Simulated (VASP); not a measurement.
Here is a VASP 6.6.1 calculation.

File POSCAR:

```
CaH12Cl2O6
1.0
    6.4680880000      0.0000000000      0.0000000000
    0.0000000000      6.4680880000      0.0000000000
    0.0000000000      0.0000000000      6.4680880000
O H Ca Cl
6 12 1 2
Direct
    0.8214946983      0.3270518274      0.9550581254
    0.0131569020      1.1012527968      0.3099679534
    0.3947689023      0.3037064431      0.2088252355
    0.8415933735      0.8410677158      0.8880986159
    0.4559152566      0.5422777179      0.6317941252
    0.5496369252      0.0280608427      0.5912102618
    0.9463229319      0.3141268332      1.0208271749
    0.7375131569      0.4468399317      1.0228061214
    0.0823891079      0.9888084392      0.3549735254
    0.0323743276      1.2159543902      0.4201086936
    0.2787686253      0.2134633913      0.1915249143
    0.3489284623      0.4376873042      0.1368719782
    0.9922097535      0.8204433830      0.9176436684
    0.8267358144      0.8874647346      0.7381315777
    0.3715935838      0.5160102955      0.4980760930
    0.5889684865      0.5832944759      0.5860928299
    0.5017247755      0.1473851314      0.6612618752
    0.5069658916     -0.0877075266      0.6743723957
    0.6592520077      1.0142409936      0.1816147214
    0.8225460136      0.6166273557      0.3257376832
    0.3232330791      0.8498338303      0.0235927526
```

INCAR.step1

```
PREC     = Accurate       # precision mode
ENCUT    = 520            # plane-wave cutoff, eV
ISMEAR   = -1             # smearing method
SIGMA    = 0.02           # smearing width, eV
LREAL    = Auto         
LASPH    = T              # aspherical terms in the spheres
NELM     = 100            # most SCF steps
NBANDS   = 52             # bands
GGA      = PE             # functional
ALGO     = Normal         # electronic algorithm
EDIFF    = 1E-4           # SCF threshold, eV
LWAVE    = T              # write WAVECAR
LCHARG   = F              # write CHGCAR
```

INCAR.step2

```
PREC     = Accurate       # precision mode
ENCUT    = 520            # plane-wave cutoff, eV
EDIFF    = 1E-6           # SCF threshold, eV
ISMEAR   = -1             # smearing method
SIGMA    = 0.02           # smearing width, eV
LREAL    = Auto         
LASPH    = T              # aspherical terms in the spheres
NELM     = 100            # most SCF steps
ALGO     = Normal         # electronic algorithm
ISIF     = 2              # what is computed and relaxed
LWAVE    = F              # write WAVECAR
LCHARG   = F              # write CHGCAR
METAGGA  = R2SCAN         # meta-GGA
LMIXTAU  = T            
IVDW     = 12             # dispersion correction
VDW_S6   = 1.0          
VDW_S8   = 0.78981345   
VDW_A1   = 0.49484001   
VDW_A2   = 5.73083694   
NBANDS   = 52             # bands
ISTART   = 1
```

Contents of KPOINTS:

```
regular mesh
0
Gamma
  1 1 1
```

Potentials or basis: VASP PAW PBE potentials, release 64 (O, H, Ca_sv, Cl).

Run with:

```sh
$ cat potpaw_PBE.64/O/POTCAR potpaw_PBE.64/H/POTCAR potpaw_PBE.64/Ca_sv/POTCAR potpaw_PBE.64/Cl/POTCAR > POTCAR
$ cp INCAR.step1 INCAR
$ mpirun -np 1 vasp_gam > vasp.out
$ cp INCAR.step2 INCAR
$ mpirun -np 1 vasp_gam > vasp.out
```

(1) Predict the largest force.

(2) Estimate the dispersion energy per atom.

Results:

(1) 5.872 eV/Å.

(2) -0.027 eV.

Caveat: the PAW data sets were made with another functional, which shifts forces and pressure a little.

Time and hardware: the r2SCAN+D3(BJ) single point behind this (21 atoms in its input) took 1.9 min (wall time) on one MPI rank of Intel Xeon Platinum 8259CL (Skylake/Cascade Lake). The host was shared with other jobs, which can slow a run.
